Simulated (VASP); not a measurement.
VASP runs on NbC (space group Fm-3m) share one base input (PBE GGA, plane waves, VASP's PBE PAW potentials (set 64)) and change the settings named in each case.

### POSCAR
```
NbC
1
    0.0000000000     2.2263200000     2.2263200000
    2.2263200000     0.0000000000     2.2263200000
    2.2263200000     2.2263200000     0.0000000000
Nb C
1 1
Direct
  0.0000000000   0.0000000000   0.0000000000
  0.5000000000   0.5000000000   0.5000000000
```

File KPOINTS:
```
Automatic mesh
0
Gamma
10 10 10
0 0 0
```

INCAR:
```
ALGO = Normal
EDIFF = 1E-6
ENCUT = 400
GGA = PE
ISIF = 2
ISMEAR = 0
LASPH = .True.
LCHARG = .False.
LMAXMIX = 4
LREAL = .False.
LWAVE = .False.
NELM = 100
PREC = Accurate
SIGMA = 0.1
SYSTEM = NbC
```

POTCAR, in this order: Nb_sv C (PBE.64 set). Program: vasp_std.

```csv
change,E(σ→0) (eV/atom),pressure (GPa),−TS (eV)
base run,-10.2755,4.90,-0.0016
"GGA removed, POTCAR Nb_sv C (LDA.64 set)",-11.3273,-6.89,-0.0016
"GGA_COMPAT = .FALSE., LNONCOLLINEAR = .TRUE., LSORBIT = .TRUE., MAGMOM = 0.0 0.0 0.0 0.0 0.0 0.0, program vasp_ncl",-10.3163,___,-0.0016
KPOINTS 5×5×5 Γ-centred mesh,-10.2771,4.96,-0.0066
```

Problem. Some entries are withheld; supply them.

Solution. 
- GGA_COMPAT = .FALSE., LNONCOLLINEAR = .TRUE., LSORBIT = .TRUE., MAGMOM = 0.0 0.0 0.0 0.0 0.0 0.0, program vasp_ncl, pressure (GPa): 4.94

Energies of different potentials or functionals have different zeros.  At 400 eV the pressure can carry a Pulay error.

Left out are runs that ran out of time, are held back, or changed the cell or the kind of run, fixed moments of cells without a moment, rows past the twelfth, gaps on odd meshes, pressures of charged cells and columns that move by less than the noise.

The structure comes from a computed database's NbC entry; how it stands against other phases isn't given here. The cell was not relaxed at this level, its lattice was scaled by up to 2.5 %.
